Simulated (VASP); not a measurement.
# GaWN3 (Pm-3m) in VASP: further runs

The runs below take GaWN3 through single point, relaxation of cell and atoms, with PBEsol.

Everything below comes from runs of VASP 6.6.1. Logs are shortened: lines on timing, memory, paths and dates and some standing lists are left out, and cuts for length are marked.

### Step 1. The cell of the first run

The structure is cubic, space group Pm-3m (No. 221). Conventional cell: a = 3.954 Å, b = 3.954 Å, c = 3.954 Å, α = 90.00°, β = 90.00°, γ = 90.00°. Ga (site symmetry m-3m) has 12 N at 2.80 Å and 8 W at 3.42 Å within 3.7 Å. W (site symmetry m-3m) has 6 N at 1.98 Å within 2.6 Å. Within 2.6 Å of N (site symmetry 4/mmm) lie 2 W at 1.98 Å.

### Step 2. Single point, PBEsol

File INCAR:

```
SYSTEM = GaWN3
ALGO = Normal ; EDIFF = 1E-6
ENCUT = 520 ; GGA = PS
ISIF = 2 ; ISMEAR = -1
LASPH = .TRUE. ; LCHARG = .FALSE.
LREAL = .FALSE. ; LWAVE = .FALSE.
NBANDS = 29 ; NELM = 80
PREC = Accurate ; SIGMA = 0.03
```

File KPOINTS:

```
k-points
0
G
  6 6 6
  0 0 0
```

File POSCAR:

```
GaWN3
1.0
    3.9544998253      0.0000000000      0.0000000000
    0.0000000000      3.9544998253      0.0000000000
    0.0000000000      0.0000000000      3.9544998253
Ga W N
1 1 3
Direct
    0.0000000000      0.0000000000      0.0000000000
    0.5000000000      0.5000000000      0.5000000000
    0.0000000000      0.5000000000      0.5000000000
    0.5000000000      0.0000000000      0.5000000000
    0.5000000000      0.5000000000      0.0000000000
```

Potentials or basis: VASP PAW PBE potentials, release 64 (Ga_d, W_sv, N).

The run is started by

```console
$ cat potpaw_PBE.64/Ga_d/POTCAR potpaw_PBE.64/W_sv/POTCAR potpaw_PBE.64/N/POTCAR > POTCAR
$ mpirun -np 1 vasp_std > vasp.out
```

OUTCAR:

```text
SYSTEM = GaWN3
   EDIFF = 1E-6
   ENCUT = 520
   GGA = PS
   ISIF = 2
   ISMEAR = -1
   LASPH = .TRUE.
   LREAL = .FALSE.
   NELM = 80
   PREC = Accurate

 ion  position               nearest neighbor table
   1  0.000  0.000  0.000-
   2  0.500  0.500  0.500-   3 1.98   4 1.98   5 1.98   5 1.98   4 1.98   3 1.98
   3  0.000  0.500  0.500-   2 1.98   2 1.98
   4  0.500  0.000  0.500-   2 1.98   2 1.98
   5  0.500  0.500  0.000-   2 1.98   2 1.98

  LATTYP: Found a simple cubic cell.
 ALAT       =     3.9544998253

  Lattice vectors:

 A1 = (   3.9544998253,   0.0000000000,   0.0000000000)
 A2 = (   0.0000000000,   3.9544998253,   0.0000000000)
 A3 = (   0.0000000000,   0.0000000000,   3.9544998253)

Analysis of symmetry for initial positions (statically):
=====================================================================
 Subroutine PRICEL returns:
 Original cell was already a primitive cell.

 Routine SETGRP: Setting up the symmetry group for a
 simple cubic supercell.

 Subroutine GETGRP returns: Found 48 space group operations
 (whereof 48 operations were pure point group operations)
 out of a pool of 48 trial point group operations.

The static configuration has the point symmetry O_h .

Analysis of symmetry for dynamics (positions and initial velocities):
=====================================================================
 Subroutine PRICEL returns:
 Original cell was already a primitive cell.

 Routine SETGRP: Setting up the symmetry group for a
 simple cubic supercell.

 Subroutine GETGRP returns: Found 48 space group operations
 (whereof 48 operations were pure point group operations)
 out of a pool of 48 trial point group operations.

The dynamic configuration has the point symmetry O_h .

 Subroutine INISYM returns: Found 48 space group operations
 (whereof 48 operations are pure point group operations),
 and found     1 'primitive' translations

----------------------------------------------------------------------------------------

                                     Primitive cell

  volume of cell :      61.8407

  direct lattice vectors                    reciprocal lattice vectors
     3.954499825  0.000000000  0.000000000     0.252876481  0.000000000  0.000000000
     0.000000000  3.954499825  0.000000000     0.000000000  0.252876481  0.000000000
     0.000000000  0.000000000  3.954499825     0.000000000  0.000000000  0.252876481

  length of vectors
     3.954499825  3.954499825  3.954499825     0.252876481  0.252876481  0.252876481

  position of ions in fractional coordinates (direct lattice)
     0.000000000  0.000000000  0.000000000
     0.500000000  0.500000000  0.500000000
     0.000000000  0.500000000  0.500000000
     0.500000000  0.000000000  0.500000000
     0.500000000  0.500000000  0.000000000

  ion indices of the primitive-cell ions
   primitive index   ion index
                 1           1
                 2           2
                 3           3
                 4           4
                 5           5

----------------------------------------------------------------------------------------

 KPOINTS: k-points

Automatic generation of k-mesh.
 Grid dimensions read from file:
 generate k-points for:    6    6    6

 Generating k-lattice:

  Cartesian coordinates                     Fractional coordinates (reciprocal lattice)
     0.042146080  0.000000000  0.000000000     0.166666667  0.000000000  0.000000000
     0.000000000  0.042146080  0.000000000     0.000000000  0.166666667  0.000000000
     0.000000000  0.000000000  0.042146080     0.000000000  0.000000000  0.166666667

  Length of vectors
     0.042146080  0.042146080  0.042146080

  Shift w.r.t. Gamma in fractional coordinates (k-lattice)
     0.000000000  0.000000000  0.000000000

 Subroutine IBZKPT returns following result:
 ===========================================

 Found     20 irreducible k-points:

 Following reciprocal coordinates:
            Coordinates               Weight
  0.000000  0.000000  0.000000      1.000000
  0.166667  0.000000  0.000000      6.000000
  0.333333  0.000000  0.000000      6.000000
  0.500000  0.000000  0.000000      3.000000
  0.166667  0.166667  0.000000     12.000000
  0.333333  0.166667  0.000000     24.000000
[... 12 lines left out ...]
  0.500000  0.500000  0.333333      6.000000
  0.500000  0.500000  0.500000      1.000000
   k-points           NKPTS =     20   k-points in BZ     NKDIM =     20   number of bands    NBANDS=     29
   number of dos      NEDOS =    301   number of ions     NIONS =      5
   total plane-waves  NPLWV =  27000
   dimension x,y,z NGX =    30 NGY =   30 NGZ =   30
   dimension x,y,z NGXF=    60 NGYF=   60 NGZF=   60
   ions per type =               1   1   3
   NGX,Y,Z   is equivalent  to a cutoff of  12.61, 12.61, 12.61 a.u.
   NGXF,Y,Z  is equivalent  to a cutoff of  25.22, 25.22, 25.22 a.u.
 SYSTEM =  GaWN3
   PREC   = accura    normal or accurate (medium, high low for compatibility)
   ISTART =      0    job   : 0-new  1-cont  2-samecut
   ICHARG =      2    charge: 1-file 2-atom 10-const
   ISPIN  =      1    spin polarized calculation?
   LNONCOLLINEAR =      F non collinear calculations
   LSORBIT =      F    spin-orbit coupling
   LASPH  =      T    aspherical Exc in radial PAW
   ENCUT  =  520.0 eV  38.22 Ry    6.18 a.u.   7.35  7.35  7.35*2*pi/ulx,y,z
   NELM   =     80;   NELMIN=  2; NELMDL= -5     # of ELM steps
   EDIFF  = 0.1E-05   stopping-criterion for ELM
   LREAL  =      F    real-space projection
   EDIFFG = 0.1E-04   stopping-criterion for IOM
   NSW    =      0    number of steps for IOM
   IBRION =     -1    ionic relax: 0-MD 1-quasi-New 2-CG
   NFREE  =      0    steps in history (QN), initial steepest desc. (CG)
   ISIF   =      2    stress and relaxation
   ISYM   =      2    0-nonsym 1-usesym 2-fastsym
   POTIM  = 0.5000    time-step for ionic-motion
   TEBEG  =    0.0;   TEEND  =   0.0 temperature during run
   PSTRESS=    0.0 pullay stress
   NELECT =      42.0000    total number of electrons
   NUPDOWN=      -1.0000    fix difference up-down
   EMIN   =  10.00;   EMAX   =-10.00  energy-range for DOS
   EFERMI =   0.00;   METHOD = LEGACY
   ISMEAR =    -1;   SIGMA  =   0.03  broadening in eV -4-tet -1-fermi 0-gaus
   EFERMI_NEDOS =   21; number of points for ismear=-14 and -15
   IALGO  =     38    algorithm
   IMIX   =      4    mixing-type and parameters
     AMIX     =   0.40;   BMIX     =  1.00
     AMIX_MAG =   1.60;   BMIX_MAG =  1.00
  volume/ion in A,a.u.               =      12.37        83.46
  Fermi-wavevector in a.u.,A,eV,Ry     =   1.439018  2.719351 28.174593  2.070774
  Thomas-Fermi vector in A             =   2.557921
   LORBIT       =      0    0 simple, 1 ext, 2 COOP (PROOUT), +10 PAW based schemes
   GGA     = PS    functional components
   LHFCALC =     F    Hartree Fock is set to
   AEXX    =    0.0000 exact exchange contribution
   IVDW    =     0    specifies the selected vdW correction
   LEPSILON=     F    determine dielectric tensor
   LRPA    =     F    only Hartree local field effects (RPA)
 non-spin polarized calculation
  energy-cutoff  :      520.00
  volume of cell :       61.84
 maximum number of plane-waves:      1743
 NGX is ok and might be reduce to    30
   NGX = 15   NGY = 15   NGZ = 15

 number of electron      41.9999985 magnetization

 Free energy of the ion-electron system (eV)
  ---------------------------------------------------
  ext. energy  EPLUGINS =         0.00000000
  ---------------------------------------------------
  free energy    TOTEN  =       -40.65486945 eV

  energy without entropy =      -40.64046639  energy(sigma->0) =      -40.64766792

 E-fermi :   5.3588     XC(G=0): -11.7859

 val. band max:        5.3508373096   @ k =   0.0000   0.0000   0.0000
 cond. band min:       5.3706036255   @ k =   0.1667   0.0000   0.0000
 fundamental gap:      0.0197663158
 Fermi energy:         5.3588244158

 k-point     1 :       0.0000    0.0000    0.0000
  band No.  band energies     occupation
      1     -68.9570      2.00000
      2     -33.2317      2.00000
      3     -33.2317      2.00000
      4     -33.2317      2.00000
      5     -10.1935      2.00000
      6      -8.8212      2.00000
[... 21 lines left out ...]
     28      12.9260      0.00000
     29      12.9260      0.00000

 k-point     2 :       0.1667    0.0000    0.0000
  band No.  band energies     occupation
      1     -68.9569      2.00000
      2     -33.2402      2.00000
      3     -33.2310      2.00000
      4     -33.2310      2.00000
      5     -10.0108      2.00000
      6      -8.7859      2.00000
[... 21 lines left out ...]
     28      12.2729      0.00000
     29      12.5523      0.00000

 k-point     3 :       0.3333    0.0000    0.0000
  band No.  band energies     occupation
      1     -68.9566      2.00000
      2     -33.2573      2.00000
      3     -33.2298      2.00000
      4     -33.2298      2.00000
      5      -9.6489      2.00000
      6      -8.7032      2.00000
[... 21 lines left out ...]
     28      11.8880      0.00000
     29      11.8880      0.00000

 k-point     4 :       0.5000    0.0000    0.0000
  band No.  band energies     occupation
      1     -68.9565      2.00000
      2     -33.2658      2.00000
      3     -33.2292      2.00000
      4     -33.2292      2.00000
      5      -9.4754      2.00000
      6      -8.6736      2.00000
[... 21 lines left out ...]
     28      11.5856      0.00000
     29      11.5856      0.00000

 k-point     5 :       0.1667    0.1667    0.0000
  band No.  band energies     occupation
      1     -68.9568      2.00000
      2     -33.2397      2.00000
      3     -33.2395      2.00000
      4     -33.2304      2.00000
      5      -9.8238      2.00000
      6      -8.7571      2.00000
[... 21 lines left out ...]
     28      11.9228      0.00000
     29      12.1289      0.00000
[... 382 lines left out ...]
     28      12.3886      0.00000
     29      16.2287      0.00000

 k-point    18 :       0.5000    0.3333    0.3333
  band No.  band energies     occupation
      1     -68.9558      2.00000
      2     -33.2617      2.00000
      3     -33.2527      2.00000
      4     -33.2525      2.00000
      5      -8.7871      2.00000
      6      -8.7361      2.00000
[... 21 lines left out ...]
     28      12.6364      0.00000
     29      16.1202      0.00000

 k-point    19 :       0.5000    0.5000    0.3333
  band No.  band energies     occupation
      1     -68.9557      2.00000
      2     -33.2610      2.00000
      3     -33.2610      2.00000
      4     -33.2519      2.00000
      5      -8.7886      2.00000
      6      -8.7190      2.00000
[... 21 lines left out ...]
     28      12.6732      0.00000
     29      16.1390      0.00000

 k-point    20 :       0.5000    0.5000    0.5000
  band No.  band energies     occupation
      1     -68.9556      2.00000
      2     -33.2603      2.00000
      3     -33.2603      2.00000
      4     -33.2603      2.00000
      5      -8.7410      2.00000
      6      -8.7410      2.00000
[... 21 lines left out ...]
     28      13.0843      0.00000
     29      16.0581      0.00000

------------------------ aborting loop because EDIFF is reached ----------------------------------------

  FORCE on cell =-STRESS in cart. coord.  units (eV):
  Direction    XX          YY          ZZ          XY          YZ          ZX
  --------------------------------------------------------------------------------------
  -------------------------------------------------------------------------------------
  Total        0.2453027      0.2453027      0.2453027     -0.0000000     -0.0000000      0.0000000
  in kB        6.3553325      6.3553325      6.3553325     -0.0000000     -0.0000000      0.0000000
  external PRESSURE =       6.3553325 kB  Pullay stress =       0.0000000 kB

 VOLUME and BASIS-vectors are now :
 -----------------------------------------------------------------------------
  energy-cutoff  :      520.00
  volume of cell :       61.84
      direct lattice vectors                 reciprocal lattice vectors
     3.954499825  0.000000000  0.000000000     0.252876481  0.000000000  0.000000000
     0.000000000  3.954499825  0.000000000     0.000000000  0.252876481  0.000000000
     0.000000000  0.000000000  3.954499825     0.000000000  0.000000000  0.252876481

 POSITION                                       TOTAL-FORCE (eV/Angst)
 -----------------------------------------------------------------------------------
      0.00000      0.00000      0.00000         0.000000      0.000000      0.000000
      1.97725      1.97725      1.97725         0.000000      0.000000      0.000000
      0.00000      1.97725      1.97725         0.000000      0.000000      0.000000
      1.97725      0.00000      1.97725         0.000000      0.000000      0.000000
      1.97725      1.97725      0.00000         0.000000      0.000000      0.000000
 -----------------------------------------------------------------------------------
    total drift:                                0.000000      0.000000     -0.000000

  FREE ENERGIE OF THE ION-ELECTRON SYSTEM (eV)
  ---------------------------------------------------
  free  energy   TOTEN  =       -40.6548694532 eV

  energy  without entropy=      -40.6404663899  energy(sigma->0) =      -40.64766792
```

Wall time 52 s (1 thread of AMD EPYC 7R43 (Zen 3), shared host); peak memory 0.15 GiB.

Results:

* Free energy: -40.6549 eV
* Pressure: 0.6 GPa
* Band gap on the k mesh: zero (bands 21 and 22 overlap by 1.21 eV)

Caveat: the PAW data sets were made with another functional, which shifts forces and pressure a little; spin-orbit coupling is left out, which moves the levels of the heavy elements.

### Step 3. Relaxation of cell and atoms, PBEsol

This run uses another cell than the first one, of 14.50 Å³/atom.

File INCAR:

```
PREC     = Accurate       # precision mode
ENCUT    = 600            # plane-wave cutoff, eV
EDIFF    = 1E-6           # SCF threshold, eV
ISMEAR   = -1             # smearing method
SIGMA    = 0.03           # smearing width, eV
LREAL    = False          # projectors in reciprocal space
LASPH    = True           # aspherical terms in the spheres
NELM     = 60             # most SCF steps
ALGO     = Normal         # electronic algorithm
ISIF     = 3              # what is computed and relaxed
LWAVE    = False          # write WAVECAR
LCHARG   = False          # write CHGCAR
GGA      = PS             # functional
IBRION   = 2              # ionic algorithm
NSW      = 100            # ionic steps
EDIFFG   = -0.01          # ionic threshold
```

File KPOINTS:

```
regular mesh
0
Gamma
  6 6 6
```

POSCAR: that of step 2 with these lines changed.

```diff
@@ -2,5 +2,5 @@
 1.0
-    3.9544998253      0.0000000000      0.0000000000
-    0.0000000000      3.9544998253      0.0000000000
-    0.0000000000      0.0000000000      3.9544998253
+    4.1701761900      0.0000000000      0.0000000000
+    0.0000000000      4.1701761900      0.0000000000
+    0.0000000000      0.0000000000      4.1701761900
 Ga W N
```

Potentials or basis: VASP PAW PBE potentials, release 64 (Ga_d, W_sv, N).

The run is started by

```console
$ cat potpaw_PBE.64/Ga_d/POTCAR potpaw_PBE.64/W_sv/POTCAR potpaw_PBE.64/N/POTCAR > POTCAR
$ mpirun -np 1 vasp_std > vasp.out
```

OUTCAR:

```text
PREC = Accurate
   ENCUT = 600
   EDIFF = 1E-6
   ISMEAR = -1
   LREAL = False
   LASPH = True
   NELM = 60
   ISIF = 3
   GGA = PS
   IBRION = 2
   NSW = 100
   EDIFFG = -0.01

 ion  position               nearest neighbor table
   1  0.000  0.000  0.000-
   2  0.500  0.500  0.500-   3 2.09   4 2.09   5 2.09   5 2.09   4 2.09   3 2.09
   3  0.000  0.500  0.500-   2 2.09   2 2.09
   4  0.500  0.000  0.500-   2 2.09   2 2.09
   5  0.500  0.500  0.000-   2 2.09   2 2.09

  LATTYP: Found a simple cubic cell.
 ALAT       =     4.1701761900

  Lattice vectors:

 A1 = (   4.1701761900,   0.0000000000,   0.0000000000)
 A2 = (   0.0000000000,   4.1701761900,   0.0000000000)
 A3 = (   0.0000000000,   0.0000000000,   4.1701761900)
[... 183 lines left out ...]
  --------------------------------------------------------------------------------------
  -------------------------------------------------------------------------------------
  Total      -10.9032232    -10.9032232    -10.9032232      0.0000000      0.0000000      0.0000000
  in kB     -240.8808479   -240.8808479   -240.8808479      0.0000000      0.0000000      0.0000000
  external PRESSURE =    -240.8808479 kB  Pullay stress =       0.0000000 kB
[... 221 lines left out ...]
--------------------------------------- Ionic step        7  -------------------------------------------

 number of electron      41.9999991 magnetization

 Free energy of the ion-electron system (eV)
  ---------------------------------------------------
  ext. energy  EPLUGINS =         0.00000000
  ---------------------------------------------------
  free energy    TOTEN  =       -40.67721262 eV

  energy without entropy =      -40.66288052  energy(sigma->0) =      -40.67004657

 E-fermi :   5.3331     XC(G=0): -11.7744

 val. band max:        5.3260544606   @ k =   0.0000   0.0000   0.0000
 cond. band min:       5.3457016770   @ k =   0.1667   0.0000   0.0000
 fundamental gap:      0.0196472164
 Fermi energy:         5.3331353612

 k-point     1 :       0.0000    0.0000    0.0000
  band No.  band energies     occupation
      1     -68.9900      2.00000
      2     -33.2619      2.00000
      3     -33.2619      2.00000
      4     -33.2619      2.00000
      5     -10.2046      2.00000
      6      -8.8387      2.00000
[... 581 lines left out ...]
  FREE ENERGIE OF THE ION-ELECTRON SYSTEM (eV)
  ---------------------------------------------------
  free  energy   TOTEN  =       -40.6772126189 eV

  energy  without entropy=      -40.6628805166  energy(sigma->0) =      -40.67004657

 reached required accuracy - stopping structural energy minimisation
```

CONTCAR:

```text
GaWN3
   1.00000000000000
     3.9574618722488544   -0.0000000000000000    0.0000000000000000
     0.0000000000000000    3.9574618722488544    0.0000000000000000
    -0.0000000000000000    0.0000000000000000    3.9574618722488544
  Ga              W               N
     1     1     3
Direct
     0.0000000000000000    1.0000000000000000    0.0000000000000000
     0.5000000000000000    0.5000000000000000    0.5000000000000000
     0.0000000000000000    0.5000000000000000    0.5000000000000000
     0.5000000000000000    0.0000000000000000    0.5000000000000000
     0.5000000000000000    0.5000000000000000    1.0000000000000000

  0.00000000E+00  0.00000000E+00  0.00000000E+00
  0.00000000E+00  0.00000000E+00  0.00000000E+00
  0.00000000E+00  0.00000000E+00  0.00000000E+00
  0.00000000E+00  0.00000000E+00  0.00000000E+00
  0.00000000E+00  0.00000000E+00  0.00000000E+00
```

It took 5.8 min on 1 thread of AMD EPYC 7R43 (Zen 3), shared host; peak memory 0.19 GiB.

Results:

| Item | Value |
| --- | --- |
| Free energy | -40.6772 eV |
| Relaxed volume | 12.40 Å³/atom |
| Relaxed cell | a = 3.957 Å, b = 3.957 Å, c = 3.957 Å, α = 90.00°, β = 90.00°, γ = 90.00° |
| Space group after relaxing (to 0.1 Å) | Pm-3m (No. 221) |
| Energy gained by relaxing | 181.5 meV/atom |
| Ionic steps | 7 |
| Pressure after relaxing | 0.0 GPa |

Step by step:
```
step  energy change (eV)  largest force (eV/Å)  pressure (GPa)  volume (Å³)
   1              0.0000                0.0000          -24.09        72.52
   2              0.5765                0.0000           55.36        51.96
   3             -0.9058                0.0000           -1.34        62.38
   4             -0.9074                0.0000           -0.32        62.06
   5             -0.9073                0.0000            0.37        61.87
   6             -0.9073                0.0000           -0.40        62.10
   7             -0.9074                0.0000            0.01        61.98
```

Final structure:
```xyz
5
Lattice="3.9575 0.0000 0.0000 0.0000 3.9575 0.0000 0.0000 0.0000 3.9575" Properties=species:S:1:pos:R:3 pbc="T T T"
Ga    0.0000    3.9575    0.0000
W     1.9787    1.9787    1.9787
N     0.0000    1.9787    1.9787
N     1.9787    0.0000    1.9787
N     1.9787    1.9787    3.9575
```

Caveat: the highest band is partly filled, so the run has too few bands; the PAW data sets were made with another functional, which shifts forces and pressure a little; spin-orbit coupling is left out, which moves the levels of the heavy elements.
